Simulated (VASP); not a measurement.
# Gap, carriers and strain in BiP, part 2 of 3

Wanted: where the band edges of BiP lie, how heavy the carriers are and how strain moves the gap. The cell is generated by rule, not measured, and may not be a known phase.

VASP 6.6.1, plane waves and PAW; the level of theory is named at each step.

Still holding for the runs below: The k-mesh is coarse for a metal.

So far. Step 3 (Bands on a dense mesh): At 18.2 GPa the cell is away from the equilibrium volume of this level: left free, it would expand.

The structure was built from a prototype and need not be the compound's stable phase.

### 4. Bands with spin-orbit coupling

This step: PBE, spin-orbit coupling; plane waves and PAW (Bi_d, P); invented cell (VASP 6.6.1).

Spin-orbit coupling can split and shift the band edges, more so for heavy elements, so the bands are solved again with spinors.

INCAR reads:

```
SYSTEM = BiP
PREC = Accurate
ENCUT = 400
EDIFF = 1E-06
NELM = 100
ISMEAR = 0
SIGMA = 0.02
LREAL = .FALSE.
ALGO = Normal
GGA = PE
LNONCOLLINEAR = .TRUE.
MAGMOM = 0 0 0 0 0 0
NBANDS = 32
GGA_COMPAT = .FALSE.
LASPH = .TRUE.
LSORBIT = .TRUE.
LORBIT = 11
LWAVE = .FALSE.
LCHARG = .FALSE.
KPAR = 4
ISIF = 2
```

POSCAR reads:

```
BiP
1.0
    0.0000000000      2.9791300000      2.9791300000
    2.9791300000      0.0000000000      2.9791300000
    2.9791300000      2.9791300000      0.0000000000
Bi P
1 1
Direct
    0.0000000000      0.0000000000      0.0000000000
    0.2500000000      0.2500000000      0.2500000000
```

KPOINTS reads:

```
Automatic mesh
0
Gamma
8 8 8
0 0 0
```

KPOINTS_OPT reads:

```
Line mode
16
Line-mode
Reciprocal
  0.00000000   0.00000000   0.00000000 GAMMA
  0.50000000   0.00000000   0.50000000 X

  0.50000000   0.00000000   0.50000000 X
  0.50000000   0.25000000   0.75000000 W

  0.50000000   0.25000000   0.75000000 W
  0.37500000   0.37500000   0.75000000 K

  0.37500000   0.37500000   0.75000000 K
  0.00000000   0.00000000   0.00000000 GAMMA

  0.00000000   0.00000000   0.00000000 GAMMA
  0.50000000   0.50000000   0.50000000 L

  0.50000000   0.50000000   0.50000000 L
  0.62500000   0.25000000   0.62500000 U

  0.62500000   0.25000000   0.62500000 U
  0.50000000   0.25000000   0.75000000 W

  0.50000000   0.25000000   0.75000000 W
  0.50000000   0.50000000   0.50000000 L

  0.50000000   0.50000000   0.50000000 L
  0.37500000   0.37500000   0.75000000 K

  0.62500000   0.25000000   0.62500000 U
  0.50000000   0.00000000   0.50000000 X
```

PAW data sets: Bi_d and P (PBE family, release 64).

Command:

```bash
> mpirun -np 4 vasp_ncl
```

Log:

```text
[... set-up lines as in an earlier step ...]
 entering main loop
       N       E                     dE             d eps       ncg     rms          rms(c)
DAV:   1     0.182808692096E+03    0.18281E+03   -0.83512E+03  2760   0.113E+03
DAV:   2     0.989690320430E+01   -0.17291E+03   -0.16683E+03  2872   0.350E+02
DAV:   3    -0.805990706862E+01   -0.17957E+02   -0.17583E+02  3368   0.126E+02
DAV:   4    -0.877242169136E+01   -0.71251E+00   -0.71047E+00  3224   0.268E+01
DAV:   5    -0.880825555805E+01   -0.35834E-01   -0.35826E-01  4256   0.555E+00    0.473E+00
DAV:   6    -0.849193233177E+01    0.31632E+00   -0.64604E-01  3616   0.491E+00    0.278E+00
DAV:   7    -0.848016644260E+01    0.11766E-01   -0.15267E-01  3304   0.188E+00    0.162E+00
DAV:   8    -0.847712524942E+01    0.30412E-02   -0.15991E-02  3768   0.129E+00    0.491E-01
DAV:   9    -0.847691050426E+01    0.21475E-03   -0.19133E-03  3664   0.369E-01    0.175E-01
DAV:  10    -0.847676727207E+01    0.14323E-03   -0.84830E-04  3856   0.270E-01    0.344E-02
DAV:  11    -0.847678369589E+01   -0.16424E-04   -0.99210E-05  3112   0.577E-02    0.318E-02
DAV:  12    -0.847678993818E+01   -0.62423E-05   -0.16728E-05  3560   0.372E-02    0.118E-02
DAV:  13    -0.847678974816E+01    0.19002E-06   -0.19400E-06  2864   0.163E-02
   1 F= -.84767897E+01 E0= -.84766293E+01  d E =-.320940E-03  mag=    -0.0000    -0.0000     0.0000
 Start KPOINTS_OPT (optional k-point list driver)
k-point batch [1-43\160]
       N       E                     dE             ncg
DAV:   1     0.144310276308E+04   -0.18776E+05     2752
DAV:   2    -0.590167592534E+04   -0.73448E+04     2784
DAV:   3    -0.665940954106E+04   -0.75773E+03     3512
DAV:   4    -0.668904387163E+04   -0.29634E+02     3376
DAV:   5    -0.669042519537E+04   -0.13813E+01     4336
DAV:   6    -0.669043873286E+04   -0.13537E-01     3536
DAV:   7    -0.669043937455E+04   -0.64168E-03     4320
DAV:   8    -0.669043938270E+04   -0.81492E-05     3416
DAV:   9    -0.669043938297E+04   -0.27553E-06     2392
[...]
k-point batch [130-160\160]
       N       E                     dE             ncg
DAV:   1     0.706992700743E+04   -0.16503E+05     1992
DAV:   2     0.177275062869E+04   -0.52972E+04     2056
DAV:   3     0.123996105833E+04   -0.53279E+03     2520
DAV:   4     0.122057730593E+04   -0.19384E+02     2544
DAV:   5     0.121964592115E+04   -0.93138E+00     3016
DAV:   6     0.121963211723E+04   -0.13804E-01     2656
DAV:   7     0.121963166045E+04   -0.45678E-03     3040
DAV:   8     0.121963165363E+04   -0.68239E-05     2568
DAV:   9     0.121963165344E+04   -0.18538E-06     1728
```

It took 1.9 min on 4 MPI ranks of AMD EPYC 7R43, shared host; peak memory 1.1 GiB.

From OUTCAR (step 4):

```text
The static configuration has the point symmetry T_d .

 Found     43 irreducible k-points:

   k-points           NKPTS =     43   k-points in BZ     NKDIM =     43   number of bands    NBANDS=     32

   NELECT =      20.0000    total number of electrons

 E-fermi :   6.9435

 k-point     1 :       0.0000    0.0000    0.0000
  band No.  band energies     occupation
    ...
     18       4.9405      1.00000
     19       4.9405      1.00000
     20       4.9405      1.00000
     21       6.9147      0.97914
     22       6.9147      0.97914
     23       8.1971      0.00000
     24       8.1971      0.00000
     25       8.1971      0.00000
     26       8.1971      0.00000
     27      11.3811      0.00000
    ...

 k-point     2 :       0.1250    0.0000    0.0000
  band No.  band energies     occupation
    ...
     16       3.9518      1.00000
     17       4.7098      1.00000
     18       4.7297      1.00000
     19       5.0232      1.00000
     20       5.0232      1.00000
     21       7.3000      0.00000
     22       7.3000      0.00000
     23       8.4500      0.00000
     24       8.4500      0.00000
     25       8.4996      0.00000
    ...

  Total        6.2502538      6.2502538      6.2502538      0.0000000      0.0000000      0.0000000
  in kB      189.3694311    189.3694311    189.3694311      0.0000000      0.0000000      0.0000000
  external PRESSURE =     189.3694311 kB  Pullay stress =       0.0000000 kB

  FREE ENERGIE OF THE ION-ELECTRON SYSTEM (eV)
  ---------------------------------------------------
  free  energy   TOTEN  =        -8.4767897482 eV

  energy  without entropy=       -8.4764688086  energy(sigma->0) =       -8.47662928

 Spin-Orbit-Coupling matrix elements
 Ion:    1  E_soc:     -1.4289416
 Ion:    2  E_soc:     -0.0025465

 total charge
# of ion       s       p       d       tot
------------------------------------------
    1        1.574   1.373   9.983  12.930
    2        1.125   1.415   0.000   2.540
--------------------------------------------------
tot          2.699   2.788   9.983  15.470

 magnetization (x)
# of ion       s       p       d       tot
------------------------------------------
    1       -0.000   0.000  -0.000   0.000
    2        0.000   0.000   0.000   0.000
--------------------------------------------------
tot          0.000   0.000  -0.000   0.000

 magnetization (y)
# of ion       s       p       d       tot
------------------------------------------
    1        0.000   0.000  -0.000  -0.000
    2        0.000   0.000   0.000   0.000
--------------------------------------------------
tot          0.000   0.000  -0.000   0.000

 magnetization (z)
# of ion       s       p       d       tot
------------------------------------------
    1        0.000   0.000  -0.000   0.000
    2       -0.000  -0.000   0.000  -0.000
--------------------------------------------------
tot         -0.000   0.000  -0.000   0.000

[... 7 parts as in an earlier step ...]

[... 6 further parts left out ...]
```

LASPH is switched on together with spin-orbit coupling, so the change from the scalar run holds both.

This step gave:

- SCF cycles: 13
- bands: 32
- irreducible k-points: 43
- free energy (TOTEN): -8.477 eV
- energy at zero smearing: -8.477 eV
- Fermi energy: 6.944 eV
- pressure: 18.94 GPa

The spin moment in the PAW sphere vanishes on all atoms.

On-site spin-orbit energy by atom:

| atom | on-site spin-orbit energy (eV) |
| --- | --- |
| Bi1 | -1.43 |
| P2 | 0.00 |

The electronic bands at the labelled points (eV, zero at the Fermi level; # counts the bands kept):

| point | #5 | #6 | #7 | #8 | #9 | #10 | #11 | #12 |
| --- | --- | --- | --- | --- | --- | --- | --- | --- |
| Γ | -2.00 | -2.00 | -2.00 | -2.00 | -0.03 | -0.03 | 1.25 | 1.25 |
| 0.47 of the way | -3.39 | -3.39 | -0.66 | -0.66 | -0.17 | -0.17 | 2.66 | 2.66 |
| X | -4.41 | -4.41 | -0.90 | -0.90 | -0.78 | -0.78 | 5.46 | 5.46 |
| 0.53 of the way | -4.74 | -4.72 | -0.18 | -0.09 | 0.07 | 0.46 | 3.97 | 4.46 |
| W | -4.98 | -4.93 | 0.75 | 0.78 | 1.42 | 2.22 | 2.31 | 2.72 |
| 0.47 of the way | -4.85 | -4.55 | -0.01 | 0.19 | 1.32 | 1.69 | 3.01 | 3.59 |
| K | -4.37 | -4.24 | -0.70 | -0.66 | 1.31 | 1.58 | 3.80 | 4.33 |
| 0.53 of the way | -2.97 | -2.77 | -1.28 | -0.97 | 0.97 | 1.43 | 1.94 | 2.04 |
| Γ | -2.00 | -2.00 | -2.00 | -2.00 | -0.03 | -0.03 | 1.25 | 1.25 |
| 0.53 of the way | -2.70 | -2.68 | -2.18 | -2.18 | 1.21 | 1.21 | 2.12 | 2.14 |
| L | -3.08 | -3.08 | -2.55 | -2.55 | 1.65 | 1.65 | 2.31 | 2.31 |
| 0.47 of the way | -3.81 | -3.66 | -1.09 | -0.85 | 1.68 | 1.70 | 2.79 | 2.88 |
| U | -4.37 | -4.24 | -0.70 | -0.66 | 1.31 | 1.58 | 3.80 | 4.33 |
| 0.47 of the way | -4.77 | -4.48 | -0.17 | 0.04 | 1.32 | 1.65 | 3.15 | 3.73 |
| W | -4.98 | -4.93 | 0.75 | 0.78 | 1.42 | 2.22 | 2.31 | 2.72 |
| 0.47 of the way | -4.28 | -3.89 | -0.51 | -0.22 | 1.40 | 1.86 | 2.90 | 3.06 |
| L | -3.08 | -3.08 | -2.55 | -2.55 | 1.65 | 1.65 | 2.31 | 2.31 |
| 0.47 of the way | -3.81 | -3.66 | -1.09 | -0.85 | 1.68 | 1.70 | 2.79 | 2.88 |
| K | -4.37 | -4.24 | -0.70 | -0.66 | 1.31 | 1.58 | 3.80 | 4.33 |
| jump to U | -4.37 | -4.24 | -0.70 | -0.66 | 1.31 | 1.58 | 3.80 | 4.33 |
| 0.53 of the way | -4.54 | -4.45 | -0.81 | -0.81 | -0.29 | -0.01 | 4.81 | 5.14 |
| X | -4.41 | -4.41 | -0.90 | -0.90 | -0.78 | -0.78 | 5.46 | 5.46 |

Of the projections kept (Bi, P), the largest for each band there; the rest of the weight can lie on other orbitals:

| point | #5 | #6 | #7 | #8 | #9 | #10 | #11 | #12 |
| --- | --- | --- | --- | --- | --- | --- | --- | --- |
| Γ | P 0.65 | P 0.65 | P 0.65 | P 0.65 | Bi 0.54 | Bi 0.54 | Bi 0.88 | Bi 0.88 |
| X | Bi 0.50 | Bi 0.50 | P 0.59 | P 0.59 | Bi 0.72 | Bi 0.72 | Bi 0.55 | Bi 0.55 |
| W | Bi 0.57 | Bi 0.51 | P 0.72 | P 0.72 | Bi 0.75 | P 0.68 | P 0.66 | Bi 0.77 |
| K | Bi 0.53 | Bi 0.51 | Bi 0.54 | Bi 0.50 | P 0.54 | P 0.60 | Bi 0.59 | Bi 0.63 |
| Γ | P 0.65 | P 0.65 | P 0.65 | P 0.65 | Bi 0.54 | Bi 0.54 | Bi 0.88 | Bi 0.88 |
| L | P 0.55 | P 0.55 | Bi 0.51 | Bi 0.51 | Bi 0.63 | Bi 0.63 | Bi 0.78 | Bi 0.78 |

### 5. Orbitals for bands with HSE06

This step: PBE; plane waves and PAW (Bi_d, P); invented cell (VASP 6.6.1).

The hybrid starts from PBE orbitals, which saves many expensive cycles.

INCAR reads:

```
SYSTEM = BiP
PREC = Accurate
ENCUT = 400
EDIFF = 1E-05
NELM = 100
ISMEAR = 0
SIGMA = 0.02
LREAL = .FALSE.
ALGO = Normal
GGA = PE
NBANDS = 16
LORBIT = 11
LWAVE = .TRUE.
LCHARG = .FALSE.
KPAR = 4
```

POSCAR is that of step 4.

KPOINTS reads:

```
Automatic mesh
0
Gamma
4 4 4
0 0 0
```

Command:

```bash
> mpirun -np 4 vasp_std
```

Log:

```text
[... set-up lines as in an earlier step ...]
 entering main loop
       N       E                     dE             d eps       ncg     rms          rms(c)
DAV:   1     0.137847934702E+03    0.13785E+03   -0.89166E+03   264   0.110E+03
DAV:   2     0.824690872832E+00   -0.13702E+03   -0.13486E+03   272   0.310E+02
DAV:   3    -0.819406996040E+01   -0.90188E+01   -0.89280E+01   368   0.833E+01
DAV:   4    -0.838651386765E+01   -0.19244E+00   -0.19242E+00   288   0.141E+01
DAV:   5    -0.839437801799E+01   -0.78642E-02   -0.78640E-02   384   0.250E+00    0.471E+00
DAV:   6    -0.809402549525E+01    0.30035E+00   -0.82283E-01   376   0.521E+00    0.300E+00
DAV:   7    -0.808202946535E+01    0.11996E-01   -0.12341E-01   320   0.166E+00    0.132E+00
DAV:   8    -0.807965353575E+01    0.23759E-02   -0.91447E-03   304   0.796E-01    0.304E-01
DAV:   9    -0.807953468184E+01    0.11885E-03   -0.12194E-03   352   0.244E-01    0.781E-02
DAV:  10    -0.807952872992E+01    0.59519E-05   -0.23483E-04   336   0.128E-01    0.226E-02
DAV:  11    -0.807952915612E+01   -0.42619E-06   -0.22851E-05   256   0.404E-02
   1 F= -.80795292E+01 E0= -.80790002E+01  d E =-.105786E-02
 writing wavefunctions
```

Wall time 3.4 s (4 MPI ranks); peak memory 0.44 GiB.

OUTCAR, selected parts (step 5):

```text
   k-points           NKPTS =      8   k-points in BZ     NKDIM =      8   number of bands    NBANDS=     16

   NELECT =      20.0000    total number of electrons

 E-fermi :   6.8203

 k-point     1 :       0.0000    0.0000    0.0000
  band No.  band energies     occupation
    ...
      6      -7.8685      2.00000
      7       2.0764      2.00000
      8       4.6848      2.00000
      9       4.6848      2.00000
     10       4.6848      2.00000
     11       7.6917      0.00000
     12       7.6917      0.00000
     13       7.6917      0.00000
     14      11.3332      0.00000
     15      14.3735      0.00000
    ...

  Total        5.4127220      5.4127220      5.4127220     -0.0000000     -0.0000000     -0.0000000
  in kB      163.9939934    163.9939934    163.9939934     -0.0000000     -0.0000000     -0.0000000
  external PRESSURE =     163.9939934 kB  Pullay stress =       0.0000000 kB

 POSITION                                       TOTAL-FORCE (eV/Angst)
 -----------------------------------------------------------------------------------
      0.00000      0.00000      0.00000         0.000000      0.000000      0.000000
      1.48957      1.48957      1.48957        -0.000000     -0.000000      0.000000
 -----------------------------------------------------------------------------------
    total drift:                                0.000000      0.000000      0.000000

  FREE ENERGIE OF THE ION-ELECTRON SYSTEM (eV)
  ---------------------------------------------------
  free  energy   TOTEN  =        -8.0795291561 eV

  energy  without entropy=       -8.0784713006  energy(sigma->0) =       -8.07900023

[... 6 parts as in an earlier step ...]

[... 10 further parts left out ...]
```

Numbers from this step:

* SCF cycles: 11
* bands: 16
* irreducible k-points: 8
* free energy (TOTEN): -8.080 eV
* energy at zero smearing: -8.079 eV
* Fermi energy: 6.820 eV
* pressure: 16.40 GPa

The run ends at a pressure of 16.40 GPa.

[end of part 2 of 3]

[Lines on the potential files, build, host, timing and source positions are cut from VASP's logs without a mark.]

[Logs are printed without paths, hosts, clocks, repeated set-up lines and the standing remarks that a program may print on its own settings, such as how far it seeks lower states.]

[Hosts, paths, dates, database ids (printed as entryN), source tags and the programs' standing remarks are cut or masked in the printed files.]

[In band tables of VASP the shares of atoms and orbitals are scaled to a sum of 1 inside the atoms' spheres.]
